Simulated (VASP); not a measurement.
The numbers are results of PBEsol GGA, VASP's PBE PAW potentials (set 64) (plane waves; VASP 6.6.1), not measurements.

The input files of a VASP run:

File KPOINTS:
```
k-points along high-symmetry lines
15
Line-mode
Reciprocal
  0.000000   0.000000   0.000000 ! GAMMA
  0.000000   0.500000   0.000000 ! X

  0.000000   0.500000   0.000000 ! X
  0.500000   0.500000   0.000000 ! M

  0.500000   0.500000   0.000000 ! M
  0.000000   0.000000   0.000000 ! GAMMA

  0.000000   0.000000   0.000000 ! GAMMA
  0.500000   0.500000   0.500000 ! R

  0.500000   0.500000   0.500000 ! R
  0.000000   0.500000   0.000000 ! X

  0.500000   0.500000   0.500000 ! R
  0.500000   0.500000   0.000000 ! M
```

### POSCAR
```
Ni3Fe
1.0
  3.4874253423   0.0000000000   0.0000000000
  0.0000000000   3.4874253423   0.0000000000
  0.0000000000   0.0000000000   3.4874253423
Fe Ni
1 3
Direct
  0.0000000000   0.0000000000   0.0000000000
  0.0000000000   0.5000000000   0.5000000000
  0.5000000000   0.0000000000   0.5000000000
  0.5000000000   0.5000000000   0.0000000000
```

### INCAR
```
ALGO = Normal
EDIFF = 1E-7
ENCUT = 520
GGA = PS
ICHARG = 11
ISMEAR = 0
ISPIN = 2
LASPH = T
LCHARG = F
LMAXMIX = 4
LORBIT = 11
LREAL = F
LWAVE = F
MAGMOM = 2.8 0.6 0.6 0.6
NELM = 100
PREC = Accurate
SIGMA = 0.05
SYSTEM = Ni3Fe
```

POTCAR, in this order: Fe Ni (PBE.64 set). Program: vasp_std. Read from the step before: CHGCAR.

Output

OSZICAR:
```
       N       E                     dE             d eps       ncg     rms          rms(c)
DAV:   1     0.231978470459E+03    0.23198E+03   -0.17795E+04  9328   0.219E+03
DAV:   2    -0.134670100562E+02   -0.24545E+03   -0.23655E+03  9067   0.365E+02
DAV:   3    -0.257522231635E+02   -0.12285E+02   -0.11605E+02  9185   0.112E+02
DAV:   4    -0.259279804681E+02   -0.17576E+00   -0.17514E+00 10026   0.133E+01
DAV:   5    -0.259331934736E+02   -0.52130E-02   -0.52126E-02 12363   0.183E+00
DAV:   6    -0.259333285084E+02   -0.13503E-03   -0.13503E-03 10898   0.270E-01
DAV:   7    -0.259333312840E+02   -0.27756E-05   -0.27763E-05 12449   0.364E-02
DAV:   8    -0.259333313224E+02   -0.38400E-07   -0.39163E-07  8060   0.444E-03
   1 F= -.25933331E+02 E0= -.25931202E+02  d E =-.425786E-02  mag=     4.6201
```

**OUTCAR**
```



 magnetization (x)

# of ion       s       p       d       tot
------------------------------------------
    1        0.009   0.007   2.828   2.843
    2       -0.018  -0.033   0.726   0.674
    3       -0.018  -0.033   0.726   0.674
    4       -0.018  -0.033   0.726   0.674
--------------------------------------------------
tot         -0.047  -0.092   5.004   4.866
```
(Selected blocks of OUTCAR.)

### OUTCAR
```
 val. band max:        9.1017043207   @ k =   0.3571   0.3571   0.3571

 cond. band min:       9.1104911897   @ k =   0.1071   0.5000   0.0000



 spin component 1

 k-point     1 :       0.0000    0.0000    0.0000
  band No.  band energies     occupation
      1      -0.4122      1.00000
      2       3.4826      1.00000
      3       3.4826      1.00000
      4       4.1198      1.00000
      5       4.2574      1.00000
      6       4.2574      1.00000
      7       4.2574      1.00000
      8       6.2616      1.00000
      9       6.2616      1.00000
     10       6.2616      1.00000
     11       7.3947      1.00000
     12       7.3947      1.00000
     13       8.2487      1.00000
     14       8.2487      1.00000
     15       8.2738      1.00000
     16       8.4153      1.00000
     17       8.4153      1.00000
     18       8.4153      1.00000
     19       8.4746      1.00000
     20       8.4746      1.00000
     21       8.4746      1.00000
     22      11.2750      0.00000
     23      11.2750      0.00000
     24      11.2750      0.00000
     25      18.3235      0.00000

 k-point     2 :       0.0000    0.0357    0.0000
  band No.  band energies     occupation
      1      -0.3950      1.00000
      2       3.4887      1.00000
      3       3.4912      1.00000
      4       4.1263      1.00000
      5       4.2629      1.00000
      6       4.2636      1.00000
      7       4.2636      1.00000
      8       6.2550      1.00000
      9       6.2665      1.00000
     10       6.2665      1.00000
     11       7.3880      1.00000
     12       7.3968      1.00000
     13       8.2406      1.00000
     14       8.2446      1.00000
     15       8.2681      1.00000
     16       8.3808      1.00000
     17       8.3808      1.00000
     18       8.4153      1.00000
     19       8.4529      1.00000
     20       8.4529      1.00000
     21       8.4746      1.00000
     22      11.1816      0.00000
...
```

The density is held fixed in this step, so its total energy and stress have no physical meaning. The k-points lie only on lines, so the occupations and site moments are no averages over the whole Brillouin zone; moments should be taken from the self-consistent run on a full mesh. Ni3Fe is a metal here: the printed valence band maximum and conduction band minimum are only the levels next to the Fermi level on this path, not the edges of a gap.

The compound is Ni3Fe in the L1_2 structure. It was relaxed first, which changed the volume by -5 %.
